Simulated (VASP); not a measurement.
Level of theory: PBE GGA, VASP's PBE PAW potentials (set 64) (plane waves; VASP).

VASP input:

INCAR:
```
IBRION = 2
EDIFF = 1E-5
ENCUT = 400   ! plane-wave cut-off (eV)
NELM = 100   ! most electronic steps
NSW = 60   ! most ionic steps
ISIF = 2
SYSTEM = CaGa35N36
EDIFFG = -0.03   ! ionic stop
LREAL = Auto   ! projection in real space or not
LCHARG = .False.
GGA = PE
ISMEAR = 0
LASPH = .True.   ! aspherical one-centre terms
LWAVE = .False.
NELMIN = 4
SIGMA = 0.05   ! width (eV)
PREC = Normal
NELECT = 298.0
ISYM = 0
LMAXMIX = 4
ALGO = Fast   ! Davidson, then RMM-DIIS
```

File POSCAR:
```
CaGa35N36
1.0
  4.8683178924  -8.4321738171   0.0000000000
  4.8683178924   8.4321738171   0.0000000000
  0.0000000000   0.0000000000  10.5562839808
Ga N Ca
35 36 1
Direct
  0.2222220000   0.1111110000   0.2500000000
  0.1111110000   0.2222220000   0.0000000000
  0.2222220000   0.1111110000   0.7500000000
  0.1075820000   0.2211740000   0.4992540000
  0.2161800000   0.4414330000   0.2457970000
  0.1111110000   0.5555560000   0.0000000000
  0.2260990000   0.4435850000   0.7485860000
  0.1102450000   0.5540330000   0.5045960000
  0.2222220000   0.7777780000   0.2500000000
  0.1111110000   0.8888890000   0.0000000000
  0.2222220000   0.7777780000   0.7500000000
  0.1111110000   0.8888890000   0.5000000000
  0.5555560000   0.1111110000   0.2500000000
  0.4444440000   0.2222220000   0.0000000000
  0.5555560000   0.1111110000   0.7500000000
  0.4461440000   0.2185300000   0.4976840000
  0.5575120000   0.4476160000   0.2539430000
  0.4444440000   0.5555560000   0.0000000000
  0.5498240000   0.4400290000   0.7534860000
  0.5602940000   0.7819460000   0.2489580000
  0.4444440000   0.8888890000   0.0000000000
  0.5493940000   0.7740510000   0.7528080000
  0.4446970000   0.8860930000   0.4977150000
  0.8888890000   0.1111110000   0.2500000000
  0.7777780000   0.2222220000   0.0000000000
  0.8888890000   0.1111110000   0.7500000000
  0.7777780000   0.2222220000   0.5000000000
  0.8888890000   0.4444440000   0.2500000000
  0.7777780000   0.5555560000   0.0000000000
  0.8888890000   0.4444440000   0.7500000000
  0.7758290000   0.5530480000   0.4974090000
  0.8888890000   0.7777780000   0.2500000000
  0.7777780000   0.8888890000   0.0000000000
  0.8888890000   0.7777780000   0.7500000000
  0.7772860000   0.8904000000   0.5000870000
  0.2222220000   0.1111110000   0.4385000000
  0.1111110000   0.2222220000   0.1885000000
  0.2222220000   0.1111110000   0.9385000000
  0.1111110000   0.2222220000   0.6885000000
  0.2230530000   0.4445900000   0.4340300000
  0.1111110000   0.5555560000   0.1885000000
  0.2222220000   0.4444440000   0.9385000000
  0.1111110000   0.5555560000   0.6885000000
  0.2222220000   0.7777780000   0.4385000000
  0.1111110000   0.8888890000   0.1885000000
  0.2222220000   0.7777780000   0.9385000000
  0.1111110000   0.8888890000   0.6885000000
  0.5555560000   0.1111110000   0.4385000000
  0.4444440000   0.2222220000   0.1885000000
  0.5555560000   0.1111110000   0.9385000000
  0.4444440000   0.2222220000   0.6885000000
  0.5519610000   0.4441200000   0.4357410000
  0.4444440000   0.5555560000   0.1885000000
  0.5555560000   0.4444440000   0.9385000000
  0.4470490000   0.5578830000   0.6904340000
  0.5553230000   0.7724720000   0.4391340000
  0.4444440000   0.8888890000   0.1885000000
  0.5555560000   0.7777780000   0.9385000000
  0.4444440000   0.8888890000   0.6885000000
  0.8888890000   0.1111110000   0.4385000000
  0.7777780000   0.2222220000   0.1885000000
  0.8888890000   0.1111110000   0.9385000000
  0.7777780000   0.2222220000   0.6885000000
  0.8888890000   0.4444440000   0.4385000000
  0.7777780000   0.5555560000   0.1885000000
  0.8888890000   0.4444440000   0.9385000000
  0.7777780000   0.5555560000   0.6885000000
  0.8888890000   0.7777780000   0.4385000000
  0.7777780000   0.8888890000   0.1885000000
  0.8888890000   0.7777780000   0.9385000000
  0.7777780000   0.8888890000   0.6885000000
  0.4397140000   0.5552520000   0.4992920000
```

File KPOINTS:
```
Automatic
0
G
 1 1 1
```

POTCAR, in this order: Ga N Ca_sv (PBE.64 set). Program: vasp_gam.

The cell is charged, with a uniform compensating background. The supercell is sampled at Γ alone, which is coarse: total energies, pressure and levels can be off, energies of defects by several tenths of an eV.

### Question
What does the run give for the energy per atom (σ→0)?

### Answer

| Item | Value |
|---|---|
| energy per atom (σ→0) | -5.822 eV/atom |

### OSZICAR
```
...
RMM:   4    -0.419177838731E+03    0.17220E-06   -0.29477E-06   197   0.383E-03
  23 F= -.41917784E+03 E0= -.41917784E+03  d E =-.710669E-04
       N       E                     dE             d eps       ncg     rms          rms(c)
DAV:   1    -0.419177863885E+03   -0.24981E-04   -0.22704E-02   376   0.372E-01    0.286E-02
RMM:   2    -0.419177897109E+03   -0.33225E-04   -0.43868E-04   372   0.469E-02    0.123E-02
RMM:   3    -0.419177901956E+03   -0.48470E-05   -0.77688E-05   313   0.177E-02    0.828E-03
RMM:   4    -0.419177901052E+03    0.90464E-06   -0.11423E-05   230   0.736E-03
  24 F= -.41917790E+03 E0= -.41917790E+03  d E =-.623204E-04
```

The cell is a supercell with a defect, built from GaN (wurtzite): Ca_Ga, charge -3. Calcium on a gallium site is a single acceptor, so one of the three added electrons fills its hole and the other two go into the conduction band: this is not a true charge state of the defect. The run is not spin-polarised, so no state with unpaired spins was tried.
